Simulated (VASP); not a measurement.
# KCrO3 (Amm2) in VASP: single point with r2SCAN

Aim: the single point of KCrO3 with r2SCAN.

Everything below comes from runs of VASP 6.6.1. Logs are shortened: lines on timing, memory, paths and dates and some standing lists are left out, and cuts for length are marked.

## Step 1: The cell of the first run

Symmetry: Amm2, No. 38, orthorhombic system. Conventional cell: a = 3.863 Å, b = 5.631 Å, c = 5.673 Å, α = 90.00°, β = 90.00°, γ = 90.00°. Within 3.6 Å of K (site symmetry mm2) lie 12 O at 2.72 to 2.96 Å and 8 Cr at 3.33 to 3.53 Å. Cr (site symmetry mm2) has 6 O at 1.79 to 2.21 Å within 2.4 Å. O (site symmetry mm2) has 2 Cr at 1.95 Å within 2.6 Å. O (site symmetry m) has 2 Cr at 1.79 to 2.21 Å within 2.4 Å.

## Step 2: Single point, r2SCAN

Input file POSCAR:

```
KCrO3
1.0
   -3.8629429600      0.0000000000      0.0000000000
    0.0000000000     -2.8155176000      2.8363143100
    0.0000000000      2.8155176000      2.8363143100
K Cr O
1 1 3
Direct
    0.0000000000      0.0273600000      0.0273600000
    0.5000000000      0.5057000000      0.5057000000
    0.0000000000      0.5487000000      0.5487000000
    0.5000000000      0.0581000000      0.5403000000
    0.5000000000      0.5403000000      0.0581000000
```

Input file INCAR.step1:

```
SYSTEM = KCrO3
ALGO = Normal
EDIFF = 1E-4
ENCUT = 520
GGA = PE
ISMEAR = -5
LASPH = .TRUE.
LCHARG = .FALSE.
LMAXMIX = 4
LREAL = .FALSE.
LWAVE = .TRUE.
NBANDS = 28
NELM = 100
PREC = Accurate
SIGMA = 0.1396
```

Input file INCAR.step2:

```
SYSTEM = KCrO3
ALGO = Normal
EDIFF = 1E-7
ENCUT = 520
ISIF = 2
ISMEAR = -1
ISTART = 1
LASPH = .TRUE.
LCHARG = .FALSE.
LMAXMIX = 4
LMIXTAU = .TRUE.
LORBIT = 11
LREAL = .FALSE.
LWAVE = .FALSE.
METAGGA = R2SCAN
NBANDS = 28
NELM = 100
PREC = Accurate
SIGMA = 0.1396
```

Input file KPOINTS:

```
k-points
0
G
  9 8 8
  0 0 0
```

Potentials or basis: VASP PAW PBE potentials, release 64 (K_sv, Cr_pv, O).

On the command line:

```bash
$ cat potpaw_PBE.64/K_sv/POTCAR potpaw_PBE.64/Cr_pv/POTCAR potpaw_PBE.64/O/POTCAR > POTCAR
$ cp INCAR.step1 INCAR
$ mpirun -np 1 vasp_std > vasp.out
$ cp INCAR.step2 INCAR
$ mpirun -np 1 vasp_std > vasp.out
```

OUTCAR:

```text
SYSTEM = KCrO3
   EDIFF = 1E-7
   ENCUT = 520
   ISIF = 2
   ISMEAR = -1
   ISTART = 1
   LASPH = .TRUE.
   LORBIT = 11
   LREAL = .FALSE.
   METAGGA = R2SCAN
   NELM = 100
   PREC = Accurate

 ion  position               nearest neighbor table
   1  0.000  0.027  0.027-   3 2.72   4 2.74   5 2.74   4 2.74   5 2.74   3 2.82   3 2.82   5 2.82
                             4 2.82   4 2.82   5 2.82   2 3.33   2 3.33   2 3.42   2 3.42   2 3.42
   2  0.500  0.506  0.506-   4 1.79   5 1.79   3 1.95   3 1.95   4 2.21   5 2.21   1 3.33   1 3.33
                             1 3.42   1 3.42   1 3.42   1 3.42
   3  0.000  0.549  0.549-   2 1.95   2 1.95   1 2.72   1 2.82   1 2.82
   4  0.500  0.058  0.540-   2 1.79   2 2.21   1 2.74   1 2.74   1 2.82   1 2.82
   5  0.500  0.540  0.058-   2 1.79   2 2.21   1 2.74   1 2.74   1 2.82   1 2.82

  LATTYP: Found a base centered orthorhombic cell.
 ALAT       =     5.6310352000
 B/A-ratio  =     1.0073864607
 C/A-ratio  =     0.6860093789

  Lattice vectors:

 A1 = (   0.0000000000,  -2.8155176000,  -2.8363143100)
 A2 = (   0.0000000000,  -2.8155176000,   2.8363143100)
 A3 = (  -3.8629429600,   0.0000000000,   0.0000000000)

Analysis of symmetry for initial positions (statically):
=====================================================================
 Subroutine PRICEL returns:
 Original cell was already a primitive cell.

 Routine SETGRP: Setting up the symmetry group for a
 base centered orthorhombic supercell.

 Subroutine GETGRP returns: Found  4 space group operations
 (whereof  4 operations were pure point group operations)
 out of a pool of  8 trial point group operations.

The static configuration has the point symmetry C_2v.

Analysis of symmetry for dynamics (positions and initial velocities):
=====================================================================
 Subroutine PRICEL returns:
 Original cell was already a primitive cell.

 Routine SETGRP: Setting up the symmetry group for a
 base centered orthorhombic supercell.

 Subroutine GETGRP returns: Found  4 space group operations
 (whereof  4 operations were pure point group operations)
 out of a pool of  8 trial point group operations.

The dynamic configuration has the point symmetry C_2v.

 Subroutine INISYM returns: Found  4 space group operations
 (whereof  4 operations are pure point group operations),
 and found     1 'primitive' translations

----------------------------------------------------------------------------------------

                                     Primitive cell

  volume of cell :      61.6966

  direct lattice vectors                    reciprocal lattice vectors
    -3.862942960  0.000000000  0.000000000    -0.258869989  0.000000000  0.000000000
     0.000000000 -2.815517600  2.836314310     0.000000000 -0.177587240  0.176285117
     0.000000000  2.815517600  2.836314310     0.000000000  0.177587240  0.176285117

  length of vectors
     3.862942960  3.996475725  3.996475725     0.258869989  0.250227237  0.250227237

  position of ions in fractional coordinates (direct lattice)
     0.000000000  0.027360000  0.027360000
     0.500000000  0.505700000  0.505700000
     0.000000000  0.548700000  0.548700000
     0.500000000  0.058100000  0.540300000
     0.500000000  0.540300000  0.058100000

  ion indices of the primitive-cell ions
   primitive index   ion index
                 1           1
                 2           2
                 3           3
                 4           4
                 5           5

----------------------------------------------------------------------------------------

 KPOINTS: k-points

Automatic generation of k-mesh.
 Grid dimensions read from file:
 generate k-points for:    9    8    8

 Generating k-lattice:

  Cartesian coordinates                     Fractional coordinates (reciprocal lattice)
    -0.028763332  0.000000000  0.000000000     0.111111111  0.000000000  0.000000000
     0.000000000 -0.022198405  0.022035640     0.000000000  0.125000000  0.000000000
     0.000000000  0.022198405  0.022035640     0.000000000  0.000000000  0.125000000

  Length of vectors
     0.028763332  0.031278405  0.031278405

  Shift w.r.t. Gamma in fractional coordinates (k-lattice)
     0.000000000  0.000000000  0.000000000

 Subroutine IBZKPT returns following result:
 ===========================================

 Found    105 irreducible k-points:

 Following reciprocal coordinates:
            Coordinates               Weight
  0.000000  0.000000  0.000000      1.000000
  0.111111  0.000000  0.000000      2.000000
  0.222222  0.000000  0.000000      2.000000
  0.333333  0.000000  0.000000      2.000000
  0.444444  0.000000  0.000000      2.000000
  0.000000  0.125000  0.000000      4.000000
[... 16 lines left out ...]
  0.222222  0.500000  0.000000      4.000000
  0.333333  0.500000  0.000000      4.000000
 [... further k-points ...]
   k-points           NKPTS =    105   k-points in BZ     NKDIM =    105   number of bands    NBANDS=     28
   number of dos      NEDOS =    301   number of ions     NIONS =      5
   total plane-waves  NPLWV =  27000
   dimension x,y,z NGX =    30 NGY =   30 NGZ =   30
   dimension x,y,z NGXF=    60 NGYF=   60 NGZF=   60
   ions per type =               1   1   3
   NGX,Y,Z   is equivalent  to a cutoff of  12.91, 12.48, 12.48 a.u.
   NGXF,Y,Z  is equivalent  to a cutoff of  25.82, 24.96, 24.96 a.u.
 SYSTEM =  KCrO3
   PREC   = accura    normal or accurate (medium, high low for compatibility)
   ISTART =      1    job   : 0-new  1-cont  2-samecut
   ICHARG =      0    charge: 1-file 2-atom 10-const
   ISPIN  =      1    spin polarized calculation?
   LNONCOLLINEAR =      F non collinear calculations
   LSORBIT =      F    spin-orbit coupling
   LASPH  =      T    aspherical Exc in radial PAW
   ENCUT  =  520.0 eV  38.22 Ry    6.18 a.u.   7.18  7.43  7.43*2*pi/ulx,y,z
   NELM   =    100;   NELMIN=  2; NELMDL=  0     # of ELM steps
   EDIFF  = 0.1E-06   stopping-criterion for ELM
   LREAL  =      F    real-space projection
   EDIFFG = 0.1E-05   stopping-criterion for IOM
   NSW    =      0    number of steps for IOM
   IBRION =     -1    ionic relax: 0-MD 1-quasi-New 2-CG
   NFREE  =      0    steps in history (QN), initial steepest desc. (CG)
   ISIF   =      2    stress and relaxation
   ISYM   =      2    0-nonsym 1-usesym 2-fastsym
   POTIM  = 0.5000    time-step for ionic-motion
   TEBEG  =    0.0;   TEEND  =   0.0 temperature during run
   PSTRESS=    0.0 pullay stress
   NELECT =      39.0000    total number of electrons
   NUPDOWN=      -1.0000    fix difference up-down
   EMIN   =  10.00;   EMAX   =-10.00  energy-range for DOS
   EFERMI =   0.00;   METHOD = LEGACY
   ISMEAR =    -1;   SIGMA  =   0.14  broadening in eV -4-tet -1-fermi 0-gaus
   EFERMI_NEDOS =   21; number of points for ismear=-14 and -15
   IALGO  =     38    algorithm
   IMIX   =      4    mixing-type and parameters
     AMIX     =   0.40;   BMIX     =  1.00
     AMIX_MAG =   1.60;   BMIX_MAG =  1.00
  volume/ion in A,a.u.               =      12.34        83.27
  Fermi-wavevector in a.u.,A,eV,Ry     =   1.404999  2.655063 26.858209  1.974023
  Thomas-Fermi vector in A             =   2.527504
   LORBIT       =     11    0 simple, 1 ext, 2 COOP (PROOUT), +10 PAW based schemes
   METAGGA = R2SCAN    functional components
   LHFCALC =     F    Hartree Fock is set to
   AEXX    =    0.0000 exact exchange contribution
   IVDW    =     0    specifies the selected vdW correction
   LEPSILON=     F    determine dielectric tensor
   LRPA    =     F    only Hartree local field effects (RPA)
 non-spin polarized calculation
  energy-cutoff  :      520.00
  volume of cell :       61.70
 maximum number of plane-waves:      1689
 NGX is ok and might be reduce to    30
   NGX = 15   NGY = 15   NGZ = 15

 number of electron      39.0000017 magnetization

 Free energy of the ion-electron system (eV)
  ---------------------------------------------------
  ext. energy  EPLUGINS =         0.00000000
  ---------------------------------------------------
  free energy    TOTEN  =       -47.73696817 eV

  energy without entropy =      -47.53849962  energy(sigma->0) =      -47.63773390

 E-fermi :   2.4804     XC(G=0): -11.3167

 val. band max:        2.4799168823   @ k =   0.4444   0.0000   0.0000
 cond. band min:       2.4836105671   @ k =   0.3333  -0.2500   0.1250
 fundamental gap:      0.0036936848
 Fermi energy:         2.4804402857

 k-point     1 :       0.0000    0.0000    0.0000
  band No.  band energies     occupation
      1     -44.0115      2.00000
      2     -43.9573      2.00000
      3     -43.8530      2.00000
      4     -26.6767      2.00000
      5     -16.9897      2.00000
      6     -16.0415      2.00000
[... 20 lines left out ...]
     27      10.4427      0.00000
     28      10.7197      0.00000

 k-point     2 :       0.1111    0.0000    0.0000
  band No.  band energies     occupation
      1     -44.0114      2.00000
      2     -43.9573      2.00000
      3     -43.8544      2.00000
      4     -26.6730      2.00000
      5     -16.9650      2.00000
      6     -16.0384      2.00000
[... 20 lines left out ...]
     27      10.6273      0.00000
     28      10.8840      0.00000

 k-point     3 :       0.2222    0.0000    0.0000
  band No.  band energies     occupation
      1     -44.0112      2.00000
      2     -43.9571      2.00000
      3     -43.8580      2.00000
      4     -26.6636      2.00000
      5     -16.9068      2.00000
      6     -16.0301      2.00000
[... 616 lines left out ...]
      3     -43.8576      2.00000
      4     -26.6423      2.00000
      5     -16.6237      2.00000
      6     -16.0877      2.00000
[... 20 lines left out ...]
     27      12.4557      0.00000
     28      12.8821      0.00000

 k-point    24 :       0.3333    0.5000    0.0000
  band No.  band energies     occupation
      1     -44.0149      2.00000
      2     -43.9603      2.00000
      3     -43.8617      2.00000
      4     -26.6340      2.00000
      5     -16.4854      2.00000
      6     -16.1040      2.00000
[... 20 lines left out ...]
     27      12.7610      0.00000
     28      13.4250      0.00000

 [... further k-points ...]

------------------------ aborting loop because EDIFF is reached ----------------------------------------

  FORCE on cell =-STRESS in cart. coord.  units (eV):
  Direction    XX          YY          ZZ          XY          YZ          ZX
  --------------------------------------------------------------------------------------
  -------------------------------------------------------------------------------------
  Total       -6.8442043     -6.4307964     -5.6047236      0.0000000      0.0000000      0.0000000
  in kB     -177.7348763   -166.9992220   -145.5472118      0.0000000      0.0000000      0.0000000
  external PRESSURE =    -163.4271034 kB  Pullay stress =       0.0000000 kB

 VOLUME and BASIS-vectors are now :
 -----------------------------------------------------------------------------
  energy-cutoff  :      520.00
  volume of cell :       61.70
      direct lattice vectors                 reciprocal lattice vectors
    -3.862942960  0.000000000  0.000000000    -0.258869989  0.000000000  0.000000000
     0.000000000 -2.815517600  2.836314310     0.000000000 -0.177587240  0.176285117
     0.000000000  2.815517600  2.836314310     0.000000000  0.177587240  0.176285117

 POSITION                                       TOTAL-FORCE (eV/Angst)
 -----------------------------------------------------------------------------------
      0.00000      0.00000      0.15520         0.000000     -0.000000      0.058325
     -1.93147      0.00000      2.86865         0.000000     -0.000000     -2.140034
      0.00000      0.00000      3.11257         0.000000     -0.000000     -0.278402
     -1.93147      1.35764      1.69725         0.000000     -1.330843      1.180055
     -1.93147     -1.35764      1.69725         0.000000      1.330843      1.180055
 -----------------------------------------------------------------------------------
    total drift:                               -0.000000      0.000001      0.012012

  FREE ENERGIE OF THE ION-ELECTRON SYSTEM (eV)
  ---------------------------------------------------
  free  energy   TOTEN  =       -47.7369681738 eV

  energy  without entropy=      -47.5384996239  energy(sigma->0) =      -47.63773390

 total charge

# of ion       s       p       d       tot
------------------------------------------
    1        1.962   5.697   0.041   7.700
    2        0.652   6.388   3.920  10.960
    3        1.575   3.390   0.000   4.965
    4        1.582   3.377   0.000   4.959
    5        1.582   3.377   0.000   4.959
--------------------------------------------------
tot          7.353  22.228   3.962  33.543
```

Run time: 26 min. Hardware: 1 thread of AMD EPYC 7R43 (Zen 3), shared host; peak memory 0.27 GiB.

Results:

* Free energy: -47.7370 eV
* Pressure: -16.3 GPa
* Largest force: 2.140 eV/Å
* Band gap on the k mesh: zero (an odd number of electrons rules out a gap without spin polarisation)
* Valence electrons inside the program's atomic spheres: K 7.70; Cr 10.96; O 4.96

Forces in eV/Å, atoms in the order of the input:
```
K    0.000  0.000  0.058
Cr   0.000  0.000 -2.140
O    0.000  0.000 -0.278
O    0.000 -1.331  1.180
O    0.000  1.331  1.180
```

Levels at points of the mesh, in eV from the Fermi level:
| k point | band 16 | band 17 | band 18 | band 19 | band 20 | band 21 | band 22 | band 23 |
| --- | --- | --- | --- | --- | --- | --- | --- | --- |
| (0.00, 0.00, 0.00) | -2.51 | -2.42 | -2.10 | -1.80 | -0.48 | 0.01 | 0.06 | 0.99 |
| (0.00, 0.50, 0.00) | -2.93 | -2.63 | -2.49 | -1.99 | -0.22 | 0.67 | 0.71 | 0.97 |
| (0.00, 0.50, 0.50) | -3.17 | -2.40 | -2.23 | -1.24 | 0.59 | 0.72 | 0.73 | 1.07 |

Caveat: the cell stands under tension; the PAW data sets were made with another functional, which shifts forces and pressure a little; an odd number of electrons without spin polarisation forces a metal; a magnetic or distorted state may lie lower; the run has no spin polarisation; semilocal functionals often make such compounds metallic where correlation or magnetic order opens a gap, which also shifts bond lengths.
